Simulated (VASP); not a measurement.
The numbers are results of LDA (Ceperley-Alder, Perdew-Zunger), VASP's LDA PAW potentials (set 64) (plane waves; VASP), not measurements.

The input files of a VASP run:

POSCAR:
```
TiSe2
1
    1.7237090644    -2.9855517421     0.0000000000
    1.7237090644     2.9855517421    -0.0000000000
    0.0000000000    -0.0000000000     5.7830248163
Ti Se
1 2
Direct
  0.0000000000   0.0000000000   0.0000000000
  0.3333330000   0.6666670000   0.2653680438
  0.6666670000   0.3333330000   0.7346319562
```

**INCAR**
```
SYSTEM = TiSe2
PREC = Accurate
ENCUT = 520
EDIFF = 1E-7
NELM = 100
ALGO = Normal
LREAL = .FALSE.
LASPH = .TRUE.
ISMEAR = -5
LMAXMIX = 4
LWAVE = .FALSE.
LCHARG = .TRUE.
LORBIT = 11
NEDOS = 601
ISIF = 2
LEFG = .TRUE.
```

### KPOINTS
```
kpoints
0
G
 11 11 6
0 0 0
```

POTCAR, in this order: Ti_sv Se (LDA.64 set). Program: vasp_std.

The run wrote:

**OSZICAR**
```
       N       E                     dE             d eps       ncg     rms          rms(c)
DAV:   1     0.199362400367E+03    0.19936E+03   -0.11803E+04  2688   0.149E+03
DAV:   2    -0.209289504480E+01   -0.20146E+03   -0.20020E+03  2904   0.374E+02
DAV:   3    -0.224801193281E+02   -0.20387E+02   -0.20261E+02  4216   0.104E+02
DAV:   4    -0.230411847672E+02   -0.56107E+00   -0.56085E+00  3272   0.179E+01
DAV:   5    -0.230626036470E+02   -0.21419E-01   -0.21417E-01  4312   0.293E+00    0.129E+01
DAV:   6    -0.219405103605E+02    0.11221E+01   -0.43640E+01  3680   0.483E+01    0.107E+01
DAV:   7    -0.205918822105E+02    0.13486E+01   -0.26828E+01  3800   0.343E+01    0.492E+00
DAV:   8    -0.203828283724E+02    0.20905E+00   -0.33827E+00  3376   0.137E+01    0.182E+00
DAV:   9    -0.203395667310E+02    0.43262E-01   -0.34652E-01  3392   0.461E+00    0.393E-01
DAV:  10    -0.203393497763E+02    0.21695E-03   -0.18747E-02  3296   0.118E+00    0.216E-01
DAV:  11    -0.203403732193E+02   -0.10234E-02   -0.15982E-02  3984   0.787E-01    0.183E-01
DAV:  12    -0.203394301689E+02    0.94305E-03   -0.34724E-03  3808   0.375E-01    0.401E-02
DAV:  13    -0.203394342577E+02   -0.40888E-05   -0.41665E-05  2968   0.589E-02    0.197E-02
DAV:  14    -0.203393877461E+02    0.46512E-04   -0.33077E-05  4200   0.370E-02    0.560E-03
DAV:  15    -0.203393790693E+02    0.86768E-05   -0.10980E-05  3064   0.822E-03    0.740E-03
DAV:  16    -0.203393797148E+02   -0.64541E-06   -0.29825E-08  1792   0.154E-03    0.715E-03
DAV:  17    -0.203393857087E+02   -0.59939E-05   -0.79707E-07  2504   0.418E-03    0.366E-03
DAV:  18    -0.203393820914E+02    0.36173E-05   -0.57323E-06  2128   0.371E-03    0.637E-03
DAV:  19    -0.203393846107E+02   -0.25193E-05   -0.99822E-08  1512   0.235E-03    0.558E-03
DAV:  20    -0.203393873374E+02   -0.27267E-05   -0.18946E-06  1904   0.199E-03    0.384E-03
DAV:  21    -0.203393857056E+02    0.16318E-05   -0.55553E-07  1416   0.175E-03    0.504E-03
DAV:  22    -0.203393879402E+02   -0.22346E-05   -0.24708E-06  1416   0.186E-03    0.400E-03
DAV:  23    -0.203393868138E+02    0.11264E-05   -0.18568E-08  1368   0.116E-03    0.367E-03
DAV:  24    -0.203393859030E+02    0.91075E-06   -0.32059E-07  1416   0.712E-04    0.499E-03
DAV:  25    -0.203393879611E+02   -0.20581E-05   -0.25057E-06  1368   0.172E-03    0.400E-03
DAV:  26    -0.203393862953E+02    0.16658E-05   -0.37183E-08  1416   0.146E-03    0.350E-03
DAV:  27    -0.203393855203E+02    0.77498E-06   -0.82076E-07  1384   0.638E-04    0.513E-03
DAV:  28    -0.203393873616E+02   -0.18412E-05   -0.16955E-06  1400   0.156E-03    0.379E-03
DAV:  29    -0.203393857145E+02    0.16471E-05   -0.59389E-07  1384   0.142E-03    0.505E-03
DAV:  30    -0.203393871652E+02   -0.14507E-05   -0.14244E-06  1400   0.113E-03    0.374E-03
DAV:  31    -0.203393862260E+02    0.93924E-06   -0.11751E-08  1384   0.804E-04    0.346E-03
DAV:  32    -0.203393855456E+02    0.68033E-06   -0.79037E-07  1416   0.536E-04    0.513E-03
DAV:  33    -0.203393870163E+02   -0.14707E-05   -0.12074E-06  1384   0.126E-03    0.368E-03
DAV:  34    -0.203393854688E+02    0.15475E-05   -0.91527E-07  1400   0.130E-03    0.513E-03
DAV:  35    -0.203393871648E+02   -0.16960E-05   -0.14254E-06  1384   0.132E-03    0.373E-03
DAV:  36    -0.203393858925E+02    0.12723E-05   -0.34193E-07  1408   0.108E-03    0.499E-03
DAV:  37    -0.203393873760E+02   -0.14835E-05   -0.16940E-06  1384   0.113E-03    0.381E-03
DAV:  38    -0.203393863111E+02    0.10649E-05   -0.15473E-08  1376   0.954E-04    0.349E-03
DAV:  39    -0.203393860583E+02    0.25285E-06   -0.95044E-08  1376   0.236E-04    0.495E-03
DAV:  40    -0.203393872080E+02   -0.11497E-05   -0.14587E-06  1376   0.907E-04    0.376E-03
DAV:  41    -0.203393861962E+02    0.10118E-05   -0.14254E-08  1376   0.899E-04    0.480E-03
DAV:  42    -0.203393858525E+02    0.34371E-06   -0.44524E-07  1392   0.296E-04    0.502E-03
DAV:  43    -0.203393866625E+02   -0.81002E-06   -0.72511E-07  1384   0.672E-04    0.358E-03
DAV:  44    -0.203393858157E+02    0.84675E-06   -0.43388E-07  1352   0.698E-04    0.502E-03
DAV:  45    -0.203393867671E+02   -0.95135E-06   -0.86483E-07  1368   0.747E-04    0.361E-03
DAV:  46    -0.203393859237E+02    0.84342E-06   -0.28738E-07  1368   0.695E-04    0.499E-03
DAV:  47    -0.203393868632E+02   -0.93949E-06   -0.99177E-07  1368   0.728E-04    0.364E-03
DAV:  48    -0.203393860919E+02    0.77128E-06   -0.59173E-08  1368   0.651E-04    0.493E-03
DAV:  49    -0.203393870015E+02   -0.90960E-06   -0.11746E-06  1368   0.698E-04    0.369E-03
DAV:  50    -0.203393863069E+02    0.69457E-06   -0.64745E-09  1368   0.610E-04    0.349E-03
DAV:  51    -0.203393862881E+02    0.18799E-07   -0.27250E-10  1352   0.903E-05
   1 F= -.20339386E+02 E0= -.20339386E+02  d E =0.000000E+00
```

OUTCAR:
```
------------------------ aborting loop because EDIFF is reached ----------------------------------------
  FORCE on cell =-STRESS in cart. coord.  units (eV):
  Direction    XX          YY          ZZ          XY          YZ          ZX
  --------------------------------------------------------------------------------------
  Total        0.0063214      0.0063214      0.0719675      0.0000000     -0.0000000      0.0000000
  in kB        0.1701562      0.1701562      1.9371947      0.0000000     -0.0000000      0.0000000
  external PRESSURE =       0.7591690 kB  Pullay stress =       0.0000000 kB
  volume of cell :       59.52
      direct lattice vectors                 reciprocal lattice vectors
     1.723709064 -2.985551742  0.000000000     0.290072153 -0.167473232  0.000000000
     1.723709064  2.985551742  0.000000000     0.290072153  0.167473232  0.000000000
     0.000000000  0.000000000  5.783024816     0.000000000  0.000000000  0.172919887
  FREE ENERGIE OF THE ION-ELECTRON SYSTEM (eV)
  ---------------------------------------------------
  free  energy   TOTEN  =       -20.3393862881 eV

  energy  without entropy=      -20.3393862881  energy(sigma->0) =      -20.33938629

 total charge

# of ion       s       p       d       tot
------------------------------------------
    1        2.188   6.178   1.920  10.286
    2        1.478   2.363   0.043   3.883
    3        1.478   2.363   0.043   3.883
--------------------------------------------------
tot          5.144  10.903   2.006  18.053
```
(Selected blocks of OUTCAR.)

For a metal the tetrahedron method with Blöchl corrections gives inexact stress and forces.

The compound is TiSe2 in the 1T layered structure. It was relaxed first, which changed the volume by -9 %.
